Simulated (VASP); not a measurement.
These are PBE GGA, VASP's PBE PAW potentials (set 64) (plane waves; VASP 6.6.1) values and carry that method's errors.

Input for VASP

KPOINTS:
```
Automatic
0
gamma
1 1 1
```

**INCAR**
```
ALGO = Fast
EDIFF = 1E-6
ENCUT = 400
GGA = PE
ISMEAR = 0
ISPIN = 2
ISYM = 0
LASPH = .True.
LCHARG = .False.
LHYPERFINE = .True.
LMAXMIX = 4
LORBIT = 11
LREAL = Auto
LWAVE = .True.
NELM = 100
NELMIN = 4
NUPDOWN = 1
PREC = Normal
SIGMA = 0.05
SYSTEM = Sr8Ti8HO23
```

File POSCAR:
```
Sr8Ti8HO23
1
    7.8928197810     0.0000000000     0.0000000000
    0.0000000000     7.8928197810     0.0000000000
    0.0000000000     0.0000000000     7.8928197810
Sr Ti O H
8 8 23 1
Direct
  0.9895204549   0.9782830337   0.0002359345
  0.9993727055   0.9856325125   0.4951696577
  0.9899683981   0.4998208822   0.9946364836
  0.9895158585   0.4948820524   0.5080958525
  0.4985213839   0.9789495576   0.9976770848
  0.4978386876   0.9786982666   0.4875972985
  0.5028831696   0.5051047142   0.9946353792
  0.4929876643   0.4927760233   0.4972442614
  0.2369381619   0.2368898534   0.2399685141
  0.2420752926   0.2354870727   0.7569865551
  0.2433927927   0.7285911541   0.2463399400
  0.2453909998   0.7340775391   0.7479608115
  0.7367942261   0.2368484803   0.2408385225
  0.7338631864   0.2337715554   0.7446115179
  0.7439872954   0.7302321366   0.2477794731
  0.7440912164   0.7350096137   0.7421955235
  0.2607278960   0.0102484829   0.2761593599
  0.0106869985   0.2624621224   0.2928830014
  0.2284766778   0.2191312755   0.0000388123
  0.2648225405   0.0145243179   0.6951613318
  0.0093277348   0.2637785439   0.7399501346
  0.2755223542   0.4951228803   0.2250057970
  0.0042686843   0.7554165810   0.2384550805
  0.2544111003   0.7836490182   0.9937051550
  0.2547721401   0.4998863334   0.7399914815
  0.0041257443   0.7711073645   0.7525912548
  0.2472049791   0.7420757033   0.4895696439
  0.7677561962   0.0070576698   0.2434375456
  0.5037088945   0.2529736021   0.2660088049
  0.7696975730   0.2820327074   0.0111003290
  0.7536997192   0.0098087669   0.7891968807
  0.4987069085   0.2747635126   0.7751557484
  0.7444268802   0.2433018238   0.5133703430
  0.7577236220   0.5013435074   0.2841107954
  0.5034515682   0.7639741111   0.2464482424
  0.7465867279   0.7403607060   0.0035433357
  0.7644828605   0.5042504932   0.7474316338
  0.5010771759   0.7639022816   0.7472261515
  0.7535313926   0.7785720449   0.5019928528
  0.2612521379   0.2702277021   0.4999214739
```

POTCAR, in this order: Sr_sv Ti O H (PBE.64 set). Program: vasp_gam. Read from the step before: WAVECAR. The INCAR's line for the spin-polarised start is left out here.

The resulting files:

OUTCAR:
```
 ion  position               nearest neighbor table
   1  0.990  0.978  0.000-  31 2.51  26 2.55  23 2.58  24 2.59  28 2.61  19 2.68  36 2.68  30 2.96
                            21 3.05  17 3.06  18 3.22  20 3.26  15 3.38   9 3.40  16 3.40  11 3.42
   2  0.999  0.986  0.495-  39 2.54  20 2.63  26 2.65  17 2.70  28 2.71  18 2.71  23 2.72  27 2.74
                            33 2.86  21 2.93  31 3.03   9 3.39  11 3.42  12 3.42  16 3.43  10 3.44
   3  0.990  0.500  0.995-  30 2.45  37 2.64  36 2.70  21 2.75  23 2.79  26 2.87  22 2.90  25 2.90
                            19 2.91  34 2.93  18 3.01  24 3.06  15 3.33  16 3.34  11 3.35  12 3.36
   4  0.990  0.495  0.508-  18 2.51  34 2.54  21 2.59  37 2.59  33 2.77  25 2.78  40 2.78  27 2.82
                            39 2.91  26 2.91  23 2.96  22 3.18  16 3.28  12 3.35  15 3.38  11 3.42
   5  0.499  0.979  0.998-  24 2.47  35 2.60  38 2.61  31 2.61  36 2.72  19 2.85  28 2.89  17 2.90
                            32 2.92  29 3.03  20 3.03  30 3.21  13 3.37  14 3.39  15 3.39  16 3.40
   6  0.498  0.979  0.488-  20 2.48  17 2.52  35 2.55  39 2.57  38 2.66  27 2.72  29 2.78  33 2.86
                            28 2.88  40 2.96  31 3.13  32 3.26  15 3.35  13 3.39  16 3.39  11 3.40
   7  0.503  0.505  0.995-  32 2.51  22 2.56  36 2.67  30 2.75  25 2.81  38 2.83  37 2.84  35 2.85
                            29 2.92  24 2.95  34 3.04  19 3.13  15 3.28  16 3.30  12 3.34  11 3.35
   8  0.493  0.493  0.497-  40 2.54  29 2.63  34 2.68  25 2.68  22 2.75  27 2.76  32 2.79  33 2.80
                            38 2.91  37 2.92  35 2.92  39 3.05  11 3.36  15 3.36  16 3.36  12 3.37
   9  0.237  0.237  0.240-  17 1.82  18 1.85  19 1.90  22 2.06  29 2.12   2 3.39   1 3.40   3 3.44
                             5 3.47   6 3.49   8 3.51   4 3.53   7 3.55
  10  0.242  0.235  0.757-  20 1.82  21 1.86  19 1.93  32 2.05  25 2.09   1 3.43   5 3.44   2 3.44
                             3 3.44   4 3.47   8 3.50   7 3.50   6 3.56
  11  0.243  0.729  0.246-  22 1.87  23 1.90  27 1.92  24 2.04  35 2.07  17 2.24   3 3.35   7 3.35
                             8 3.36   6 3.40   1 3.42   2 3.42   4 3.42   5 3.44
  12  0.245  0.734  0.748-  25 1.85  26 1.93  24 1.98  38 2.03  27 2.04  20 2.26   7 3.34   4 3.35
                             3 3.36   8 3.37   5 3.41   2 3.42   1 3.43   6 3.45
  13  0.737  0.237  0.241-  28 1.83  29 1.85  30 1.87  34 2.12  33 2.15  18 2.21   5 3.37   6 3.39
                             7 3.42   1 3.43   8 3.45   3 3.48   2 3.50   4 3.55
  14  0.734  0.234  0.745-  31 1.81  33 1.83  32 1.90  37 2.15  30 2.16  21 2.19   5 3.39   8 3.41
                             6 3.41   4 3.44   7 3.44   2 3.48   1 3.49   3 3.52
  15  0.744  0.730  0.248-  34 1.83  35 1.92  36 1.93  39 2.04  23 2.07  28 2.19   7 3.28   3 3.33
                             6 3.35   8 3.36   1 3.38   4 3.38   5 3.39   2 3.46
  16  0.744  0.735  0.742-  37 1.83  39 1.93  38 1.93  36 2.06  26 2.07  31 2.20   4 3.28   7 3.30
                             3 3.34   8 3.36   6 3.39   5 3.40   1 3.40   2 3.43
  17  0.261  0.010  0.276-   9 1.82  11 2.24   6 2.52   2 2.70   5 2.90   1 3.06
  18  0.011  0.262  0.293-   9 1.85  13 2.21   4 2.51   2 2.71   3 3.01   1 3.22
  19  0.228  0.219  0.000-   9 1.90  10 1.93   1 2.68   5 2.85   3 2.91   7 3.13
  20  0.265  0.015  0.695-  10 1.82  12 2.26   6 2.48   2 2.63   5 3.03   1 3.26
  21  0.009  0.264  0.740-  10 1.86  14 2.19   4 2.59   3 2.75   2 2.93   1 3.05
  22  0.276  0.495  0.225-  11 1.87   9 2.06   7 2.56   8 2.75   3 2.90   4 3.18
  23  0.004  0.755  0.238-  11 1.90  15 2.07   1 2.58   2 2.72   3 2.79   4 2.96
...
```

### OSZICAR
```
       N       E                     dE             d eps       ncg     rms          rms(c)
DAV:   1    -0.310335965401E+03   -0.31034E+03   -0.32964E-04   783   0.186E-02    0.890E-03
RMM:   2    -0.310335965862E+03   -0.46111E-06   -0.56637E-06   583   0.638E-03    0.689E-03
RMM:   3    -0.310335965745E+03    0.11697E-06   -0.16398E-06   492   0.377E-03    0.408E-03
RMM:   4    -0.310335965901E+03   -0.15614E-06   -0.36880E-07   466   0.169E-03
   1 F= -.31033597E+03 E0= -.31033597E+03  d E =-.892607E-07  mag=     1.0000
```

### OUTCAR
```
------------------------ aborting loop because EDIFF is reached ----------------------------------------
  FORCE on cell =-STRESS in cart. coord.  units (eV):
  Direction    XX          YY          ZZ          XY          YZ          ZX
  --------------------------------------------------------------------------------------
  Total       -3.1092162      4.8239385     -5.5018319      1.9983423      0.5962813      0.6979107
  in kB      -10.1312946     15.7186697    -17.9275663      6.5115430      1.9429662      2.2741227
  external PRESSURE =      -4.1133971 kB  Pullay stress =       0.0000000 kB
  volume of cell :      491.70
      direct lattice vectors                 reciprocal lattice vectors
     7.892819781  0.000000000  0.000000000     0.126697432  0.000000000  0.000000000
     0.000000000  7.892819781  0.000000000     0.000000000  0.126697432  0.000000000
     0.000000000  0.000000000  7.892819781     0.000000000  0.000000000  0.126697432
 POSITION                                       TOTAL-FORCE (eV/Angst)
 -----------------------------------------------------------------------------------
      7.81011      7.72141      0.00186        -0.021287     -0.002341      0.018054
      7.88787      7.77942      3.90828         0.016280      0.040973     -0.056885
      7.81364      3.94500      7.85049         0.021311     -0.003618     -0.030134
      7.81007      3.90601      4.01031         0.076382     -0.001902     -0.069903
      3.93474      7.72667      7.87449         0.023423     -0.014119      0.064182
      3.92935      7.72469      3.84852         0.046383     -0.018325     -0.040911
      3.96917      3.98670      7.85048         0.111513     -0.025730      0.024404
      3.89106      3.88939      3.92466         0.098809      0.029555     -0.050316
      1.87011      1.86973      1.89403         0.065062      0.021373      0.062846
      1.91066      1.85866      5.97476        -0.119483     -0.128476     -0.077439
      1.92106      5.75064      1.94432        -0.003160     -0.045493      0.040348
      1.93683      5.79394      5.90352         0.008189      0.042706     -0.013834
      5.81538      1.86940      1.90090         0.203283     -0.050310     -0.043037
      5.79225      1.84512      5.87708         0.094603      0.110118     -0.070634
      5.87216      5.76359      1.95568        -0.050367     -0.020864     -0.010091
      5.87298      5.80130      5.85802         0.121059      0.100640     -0.048086
      2.05788      0.08089      2.17968        -0.015005     -0.020551      0.023580
      0.08435      2.07157      2.31167        -0.088067      0.067129     -0.068355
      1.80333      1.72956      0.00031         0.046612     -0.037005     -0.001559
      2.09020      0.11464      5.48678        -0.062597     -0.009714      0.104646
      0.07362      2.08196      5.84029        -0.078535     -0.012726     -0.034974
      2.17465      3.90792      1.77593        -0.118783      0.030933      0.073015
      0.03369      5.96237      1.88208         0.056737     -0.038732      0.036010
      2.00802      6.18520      7.84314        -0.026199     -0.073725     -0.013858
      2.01087      3.94551      5.84062        -0.044753      0.205560      0.082015
      0.03256      6.08621      5.94007        -0.115099     -0.009456     -0.016910
      1.95114      5.85707      3.86408         0.023678     -0.120650      0.117445
      6.05976      0.05570      1.92141         0.000918      0.153883     -0.065308
      3.97568      1.99668      2.09956        -0.104811      0.010436     -0.063662
      6.07508      2.22603      0.08761        -0.029467      0.078826      0.084965
      5.94882      0.07742      6.22899        -0.092314     -0.216786      0.043981
      3.93620      2.16866      6.11816         0.026429     -0.041504     -0.148535
      5.87563      1.92034      4.05194        -0.052402     -0.105265      0.007355
      5.98058      3.95701      2.24244        -0.018590     -0.058392      0.023498
      3.97365      6.02991      1.94517         0.050814      0.050769      0.009454
      5.89267      5.84353      0.02797         0.016743     -0.042136      0.011615
      6.03393      3.97996      5.89934        -0.137246      0.119738     -0.057124
      3.95491      6.02934      5.89772         0.055983     -0.042639      0.021806
      5.94749      6.14513      3.96214         0.010473      0.076887      0.132994
      2.06202      2.13286      3.94579         0.003480      0.000932     -0.000655
 -----------------------------------------------------------------------------------
    total drift:                               -0.019965     -0.010102     -0.008322
  FREE ENERGIE OF THE ION-ELECTRON SYSTEM (eV)
  ---------------------------------------------------
  free  energy   TOTEN  =      -310.3359659008 eV

  energy  without entropy=     -310.3359658116  energy(sigma->0) =     -310.33596586

 total charge

# of ion       s       p       d       tot
------------------------------------------
    1        2.002   5.798   0.220   8.020
    2        1.998   5.793   0.204   7.995
    3        1.999   5.788   0.202   7.990
    4        2.001   5.794   0.213   8.009
    5        2.000   5.792   0.211   8.004
    6        2.002   5.799   0.225   8.027
    7        2.000   5.791   0.205   7.997
    8        1.998   5.787   0.196   7.981
    9        0.576   1.041   2.810   4.427
   10        0.572   1.041   2.785   4.399
   11        0.532   1.043   2.699   4.274
   12        0.525   1.008   2.689   4.222
   13        0.558   1.071   2.778   4.407
   14        0.560   1.085   2.795   4.440
   15        0.541   1.072   2.739   4.351
   16        0.536   1.048   2.730   4.314
   17        1.594   3.475   0.000   5.069
   18        1.594   3.464   0.000   5.058
   19        1.598   3.478   0.000   5.076
   20        1.595   3.471   0.000   5.066
   21        1.591   3.467   0.000   5.058
   22        1.590   3.490   0.000   5.080
   23        1.587   3.488   0.000   5.076
   24        1.586   3.483   0.000   5.069
   25        1.592   3.481   0.000   5.073
   26        1.586   3.485   0.000   5.071
   27        1.588   3.480   0.000   5.068
   28        1.592   3.481   0.000   5.072
   29        1.593   3.469   0.000   5.061
   30        1.591   3.478   0.000   5.069
   31        1.594   3.488   0.000   5.082
   32        1.590   3.482   0.000   5.072
   33        1.593   3.470   0.000   5.064
   34        1.592   3.494   0.000   5.086
   35        1.586   3.494   0.000   5.080
   36        1.586   3.494   0.000   5.079
   37        1.592   3.493   0.000   5.085
   38        1.587   3.487   0.000   5.074
   39        1.587   3.491   0.000   5.078
   40        0.543   0.003   0.000   0.547
--------------------------------------------------
tot         57.530 134.837  23.702 216.068

 magnetization (x)
...
```
(Selected blocks of OUTCAR.)

This is a single-point run with the atoms held fixed: its electronic loop converged, but forces of up to 0.24 eV/Å remain, so the geometry is not relaxed at these settings. At this cut-off the stress carries a Pulay error, which pulls relaxed volumes low.  The supercell is sampled at Γ alone, which is coarse: total energies, pressure and levels can be off, energies of defects by several tenths of an eV. The run has a spin-polarised start.

The cell is a 2×2×2 supercell built from cubic perovskite SrTiO3, with one oxygen replaced by hydrogen (H_O2), in the neutral state and with its atoms displaced from the ideal sites.
